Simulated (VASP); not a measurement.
A convergence study with VASP on Cr (bcc, AFM order): one setting is varied, all else stays as given below, so the limit is that of these other settings. The cell's lengths are 1 % over those of the tabulated start and one atom is moved, so it is off equilibrium.

```
CELL_PARAMETERS angstrom
      2.90880     0.00000     0.00000
      0.00000     2.90880     0.00000
      0.00000     0.00000     2.90880
ATOMIC_POSITIONS crystal
  Cr 0.00000 0.00000 0.00000
  Cr 0.52083 0.50000 0.50000
```
Starting moments (μB, in the order of the record's atoms Cr Cr): 1.5 -1.5.

Method: PBE GGA, VASP's PBE PAW potentials (set 64) (plane waves; VASP). The tightest run used: 1000 eV cut-off, 14×14×14 Γ-centred mesh, first-order Methfessel-Paxton smearing of 0.10 eV, potentials Cr_pv.

### Question
The settings run are ENCUT = 150; ENCUT = 200; ENCUT = 250; ENCUT = 300; ENCUT = 350; ENCUT = 400; ENCUT = 450; ENCUT = 500; ENCUT = 550; ENCUT = 600; ENCUT = 650; ENCUT = 700; ENCUT = 750; ENCUT = 800; ENCUT = 850; ENCUT = 1000. From which on does the stress (every component) stay within 0.2 GPa of the tightest run?

### Answer
From ENCUT = 500 on: it is off by 0.17 there and by no more than 0.2 in any finer run, while ENCUT = 450 is off by 0.84.
```csv
setting,E (eV/atom),pressure (GPa),largest force (eV/Å),plane waves,difference judged (GPa)
ENCUT = 150,0.9374,-1147.07,1.490,112,1140.29
ENCUT = 200,-8.4397,-219.57,0.091,174,212.76
ENCUT = 250,-9.4421,-34.80,0.297,251,28.00
ENCUT = 300,-9.5192,-7.90,0.308,304,1.09
ENCUT = 350,-9.5167,-7.59,0.306,378,0.78
ENCUT = 400,-9.5123,-8.31,0.308,468,1.50
ENCUT = 450,-9.5128,-7.66,0.310,554,0.84
ENCUT = 500,-9.5138,-6.98,0.310,640,0.17
ENCUT = 550,-9.5139,-6.81,0.310,739,0.01
ENCUT = 600,-9.5137,-6.89,0.310,840,0.07
ENCUT = 650,-9.5138,-6.95,0.310,952,0.14
ENCUT = 700,-9.5141,-6.93,0.311,1064,0.12
ENCUT = 750,-9.5143,-6.86,0.311,1189,0.05
ENCUT = 800,-9.5144,-6.81,0.311,1328,0.00
ENCUT = 850,-9.5144,-6.80,0.311,1412,0.02
ENCUT = 1000,-9.5142,-6.81,0.311,1800,0.00
```

Left out are rungs that failed or repeat a setting and relaxations that didn't move; long series are thinned to 24 rows.

The compound is Cr in the bcc, AFM order structure. The cell was not relaxed at this level, it is distorted from the ideal structure. The spin order is the one that the start imposed; others were not tried in this run.
